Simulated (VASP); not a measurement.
An input for the unnamed code (written as the equivalent of a VASP run, and not itself run):

Unnamed-code input:
```yaml
crystal:
  lattice:
    - [0.0000000, 3.2382601, 3.2382601]
    - [3.2382601, 0.0000000, 3.2382601]
    - [3.2382601, 3.2382601, 0.0000000]
  atoms:
    - { symbol: Sn, position: [0.0000000, 0.0000000, 0.0000000] }
    - { symbol: Sn, position: [0.2500000, 0.2500000, 0.2500000] }
kpoints:
  mp_grid: { grid: [9, 9, 9] }
hamiltonian:
  xc: lda
  pseudopotentials: { kind: paw }
scf:
  occupations: { method: methfessel_paxton, width: 0.1 }
  max_iter: 100
relax:
  max_steps: 60
  f_tol: 0.01
  cell: {}
output: { forces: true, stress: true, eigenvalues: true }
```

Problem. Write the VASP files for the same calculation (LDA).

Solution. This is not unique; one that fits is 
KPOINTS:
```
Automatic mesh
0
Gamma
9 9 9
0 0 0
```

### INCAR
```
SYSTEM = Sn
PREC = Accurate
ENCUT = 400
EDIFF = 1E-6
NELM = 100
ALGO = Normal
LREAL = .FALSE.
LASPH = .TRUE.
ISMEAR = 1
SIGMA = 0.1
LMAXMIX = 4
LWAVE = .FALSE.
LCHARG = .FALSE.
IBRION = 2
ISIF = 3
NSW = 60
EDIFFG = -0.01
```

File POSCAR:
```
Sn
1
   -0.0000000000     3.2382600529     3.2382600529
    3.2382600529     0.0000000000     3.2382600529
    3.2382600529     3.2382600529     0.0000000000
Sn
2
Direct
  0.0000000000   0.0000000000   0.0000000000
  0.2500000000   0.2500000000   0.2500000000
```

POTCAR, in this order: Sn_d (LDA.64 set). Program: vasp_std.

The two are equivalent in intent, not identical: each code has its own PAW files, so the cut-off isn't converted (ENCUT is set for VASP's; basis.ecutwfc is left out, and the unnamed code then takes the one that its files recommend); the unnamed code stops its SCF on the density residual and VASP on the energy change (EDIFF); the unnamed code's lda is the Perdew-Wang form, while the LDA potentials of VASP carry Perdew-Zunger's.

The compound is Sn in the diamond structure, grey tin, stable below 13 °C. It was relaxed first. The start is the result of an earlier pass.
